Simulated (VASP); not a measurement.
# LuBr3 (P6mm) in VASP: a series of runs

The runs below take LuBr3 through relaxation of cell and atoms, single point, with PBE.

All numbers are computed with VASP 6.6.1; they aren't measurements. Logs are shortened: lines on timing, memory, paths and dates and some standing lists are left out, and cuts for length are marked.

## (1) The cell of the first run

The typed cell holds 4 atoms: a = 5.266 Å, b = 5.266 Å, c = 5.461 Å, α = 90.00°, β = 90.00°, γ = 120.00°.

The cell was generated, and may not be a known phase.

## (2) Relaxation of cell and atoms, PBE

File INCAR:

```
PREC = Accurate ; ENCUT = 600
EDIFF = 1E-7 ; ISMEAR = 0
SIGMA = 0.02 ; LREAL = False
LASPH = True ; NELM = 100
ALGO = Normal ; ISIF = 3
LWAVE = False ; LCHARG = False
GGA = PE ; IBRION = 2
NSW = 100 ; EDIFFG = -0.01
```

File KPOINTS:

```
regular mesh
0
Gamma
  6 6 6
```

File POSCAR:

```
LuBr3
1.0
    5.2661752493      0.0000000000      0.0000000000
   -2.6330876246      4.5606415467      0.0000000000
    0.0000000000      0.0000000000      5.4611834771
Lu Br
1 3
Direct
    0.0000000000      0.0000000000      0.8219346588
    0.3333333333      0.6666666667      0.8222153410
    0.6666666667      0.3333333333      0.8222153410
    0.0000000000      0.0000000000      0.3219237392
```

Potentials or basis: VASP PAW PBE potentials, release 64 (Lu, Br).

Started as:

```
cat potpaw_PBE.64/Lu/POTCAR potpaw_PBE.64/Br/POTCAR > POTCAR
mpirun -np 1 vasp_std > vasp.out
```

OUTCAR:

```text
PREC = Accurate
   ENCUT = 600
   EDIFF = 1E-7
   ISMEAR = 0
   LREAL = False
   LASPH = True
   NELM = 100
   ISIF = 3
   GGA = PE
   IBRION = 2
   NSW = 100
   EDIFFG = -0.01

 ion  position               nearest neighbor table
   1  0.000  0.000  0.822-   4 2.73   4 2.73   2 3.04   3 3.04   2 3.04   3 3.04   3 3.04   2 3.04

   2  0.333  0.667  0.822-   1 3.04   1 3.04   1 3.04
   3  0.667  0.333  0.822-   1 3.04   1 3.04   1 3.04
   4  0.000  0.000  0.322-   1 2.73   1 2.73

  LATTYP: Found a hexagonal cell.
 ALAT       =     5.2661752493
 C/A-ratio  =     1.0370303339

  Lattice vectors:

 A1 = (   5.2661752493,   0.0000000000,   0.0000000000)
 A2 = (  -2.6330876246,   4.5606415467,   0.0000000000)
 A3 = (   0.0000000000,   0.0000000000,   5.4611834771)

Analysis of symmetry for initial positions (statically):
=====================================================================
 Subroutine PRICEL returns:
 Original cell was already a primitive cell.

 Routine SETGRP: Setting up the symmetry group for a
 hexagonal supercell.

 Subroutine GETGRP returns: Found 12 space group operations
 (whereof 12 operations were pure point group operations)
 out of a pool of 24 trial point group operations.

The static configuration has the point symmetry C_6v.

Analysis of symmetry for dynamics (positions and initial velocities):
=====================================================================
 Subroutine PRICEL returns:
 Original cell was already a primitive cell.

 Routine SETGRP: Setting up the symmetry group for a
 hexagonal supercell.

 Subroutine GETGRP returns: Found 12 space group operations
 (whereof 12 operations were pure point group operations)
 out of a pool of 24 trial point group operations.

The dynamic configuration has the point symmetry C_6v.

 Subroutine INISYM returns: Found 12 space group operations
 (whereof 12 operations are pure point group operations),
 and found     1 'primitive' translations

----------------------------------------------------------------------------------------

                                     Primitive cell
[... 152 lines left out ...]
  Total        0.0748556      0.0748556      0.0960277      0.0000000      0.0000000     -0.0000000
  in kB        0.9143805      0.9143805      1.1730033      0.0000000      0.0000000     -0.0000000
  external PRESSURE =       1.0005881 kB  Pullay stress =       0.0000000 kB

 VOLUME and BASIS-vectors are now :
 -----------------------------------------------------------------------------
  energy-cutoff  :      600.00
  volume of cell :      131.16
      direct lattice vectors                 reciprocal lattice vectors
     5.266175249  0.000000000  0.000000000     0.189891136  0.109633698  0.000000000
    -2.633087625  4.560641547  0.000000000     0.000000000  0.219267397  0.000000000
     0.000000000  0.000000000  5.461183477     0.000000000  0.000000000  0.183110493

 POSITION                                       TOTAL-FORCE (eV/Angst)
 -----------------------------------------------------------------------------------
      0.00000      0.00000      4.48874        -0.000000      0.000000      0.000773
     -0.00000      3.04043      4.49027        -0.000000     -0.000000     -0.001810
      2.63309      1.52021      4.49027         0.000000      0.000000     -0.001810
      0.00000      0.00000      1.75808         0.000000      0.000000      0.002847
 -----------------------------------------------------------------------------------
    total drift:                                0.000000      0.000000      0.000297

  FREE ENERGIE OF THE ION-ELECTRON SYSTEM (eV)
  ---------------------------------------------------
  free  energy   TOTEN  =       -15.5763730255 eV

  energy  without entropy=      -15.5763730255  energy(sigma->0) =      -15.57637303

--------------------------------------- Ionic step        2  -------------------------------------------

 number of electron      46.0000013 magnetization

 Free energy of the ion-electron system (eV)
  ---------------------------------------------------
  ext. energy  EPLUGINS =         0.00000000
  ---------------------------------------------------
  free energy    TOTEN  =       -15.57647223 eV

  energy without entropy =      -15.57647223  energy(sigma->0) =      -15.57647223

 E-fermi :   0.7845     XC(G=0):  -8.2394

 val. band max:        0.6487976297   @ k =   0.3333   0.3333   0.5000
 cond. band min:       2.9575150917   @ k =   0.5000  -0.0000   0.0000
 fundamental gap:      2.3087174620
 Fermi energy:         0.7845418414

 k-point     1 :       0.0000    0.0000    0.0000
  band No.  band energies     occupation
      1     -56.0623      2.00000
      2     -26.7690      2.00000
      3     -26.6436      2.00000
      4     -26.6436      2.00000
      5     -14.5339      2.00000
      6     -13.9322      2.00000
[... 709 lines left out ...]
     26       4.7774      0.00000
     27       5.6516      0.00000

 [... further k-points ...]

------------------------ aborting loop because EDIFF is reached ----------------------------------------

  FORCE on cell =-STRESS in cart. coord.  units (eV):
  Direction    XX          YY          ZZ          XY          YZ          ZX
  --------------------------------------------------------------------------------------
  -------------------------------------------------------------------------------------
  Total       -0.0116930     -0.0116930     -0.0113282     -0.0000000     -0.0000000      0.0000000
  in kB       -0.1424099     -0.1424099     -0.1379670     -0.0000000     -0.0000000      0.0000000
  external PRESSURE =      -0.1409289 kB  Pullay stress =       0.0000000 kB

 VOLUME and BASIS-vectors are now :
 -----------------------------------------------------------------------------
  energy-cutoff  :      600.00
  volume of cell :      131.55
      direct lattice vectors                 reciprocal lattice vectors
     5.270929597  0.000000000 -0.000000000     0.189719855  0.109534809  0.000000000
    -2.635464798  4.564758932 -0.000000000    -0.000000000  0.219069619  0.000000000
     0.000000000  0.000000000  5.467508391     0.000000000  0.000000000  0.182898668

 POSITION                                       TOTAL-FORCE (eV/Angst)
 -----------------------------------------------------------------------------------
     -0.00000      0.00000      4.49397         0.000000      0.000000      0.001182
     -0.00000      3.04317      4.49538         0.000000      0.000000     -0.001613
      2.63546      1.52159      4.49538        -0.000000     -0.000000     -0.001613
      0.00000      0.00000      1.76026         0.000000      0.000000      0.002044
 -----------------------------------------------------------------------------------
    total drift:                                0.000000      0.000000      0.000396

  FREE ENERGIE OF THE ION-ELECTRON SYSTEM (eV)
  ---------------------------------------------------
  free  energy   TOTEN  =       -15.5764722326 eV

  energy  without entropy=      -15.5764722326  energy(sigma->0) =      -15.57647223

 reached required accuracy - stopping structural energy minimisation
```

Wall time 2.1 min (1 thread of AMD EPYC 9R45 (Zen 5), shared host); peak memory 0.34 GiB.

What came out:

```
Free energy                           : -15.5765 eV
Relaxed volume                        : 32.89 Å³/atom
Relaxed cell                          : a = 5.271 Å, b = 5.271 Å, c = 5.468 Å, α = 90.00°, β = 90.00°, γ = 120.00°
Space group after relaxing (to 0.1 Å) : P6/mmm (No. 191)
Energy gained by relaxing             : 0.0 meV/atom
Ionic steps                           : 2
Pressure after relaxing               : 0.0 GPa
Band gap on the k mesh                : 2.31 eV (least direct gap 2.96 eV)
```

Forces in eV/Å, atoms in the order of the input:
```
Lu   0.000  0.000  0.001
Br   0.000  0.000 -0.002
Br   0.000  0.000 -0.002
Br   0.000  0.000  0.002
```

Final structure:
```
CELL_PARAMETERS angstrom
5.27093 0.00000 0.00000
-2.63546 4.56476 0.00000
0.00000 0.00000 5.46751
ATOMIC_POSITIONS crystal
Lu 0.00000 0.00000 0.82194
Br 0.33333 0.66667 0.82220
Br 0.66667 0.33333 0.82220
Br 0.00000 0.00000 0.32195
```

Caveat: spin-orbit coupling is left out, which moves the levels of the heavy elements.

## (3) Single point, PBE

File INCAR:

```
ALGO = Normal ; EDIFF = 1E-7
ENCUT = 520 ; GGA = PE
ISIF = 2 ; ISMEAR = 0
LASPH = T ; LCHARG = F
LREAL = F ; LWAVE = F
NBANDS = 31 ; NELM = 100
PREC = Accurate ; SIGMA = 0.02
```

File KPOINTS:

```
k-points
0
Gamma
  6 6 6
```

POSCAR is that of step 2.

Potentials or basis: VASP PAW PBE potentials, release 64 (Lu, Br).

Started as:

```
cat potpaw_PBE.64/Lu/POTCAR potpaw_PBE.64/Br/POTCAR > POTCAR
mpirun -np 1 vasp_std > vasp.out
```

Run time: 72 s. Hardware: 1 thread of AMD EPYC 9R45 (Zen 5), shared host; peak memory 0.27 GiB.

It converged, with:

* Free energy: -15.5764 eV
* Pressure: 0.1 GPa
* Band gap on the k mesh: 2.30 eV (least direct gap 2.96 eV)

Forces on the atoms (eV/Å):
```
Lu   0.000  0.000  0.001
Br   0.000  0.000 -0.002
Br   0.000  0.000 -0.002
Br   0.000  0.000  0.003
```

Levels at points of the mesh, in eV from the valence-band top:
```csv
k point,band 21,band 22,band 23,band 24,band 25,band 26
"(0.00, 0.00, 0.00)",-1.04,-1.04,-1.01,2.52,2.52,2.70
"(0.50, 0.00, 0.00)",-1.60,-1.30,-1.24,2.30,3.00,3.34
"(0.00, 0.00, 0.50)",-1.42,-1.42,-1.09,3.16,3.92,3.92
"(0.50, 0.00, 0.50)",-1.42,-1.37,-1.23,3.06,3.75,4.37
```

Caveat: spin-orbit coupling is left out, which moves the levels of the heavy elements.
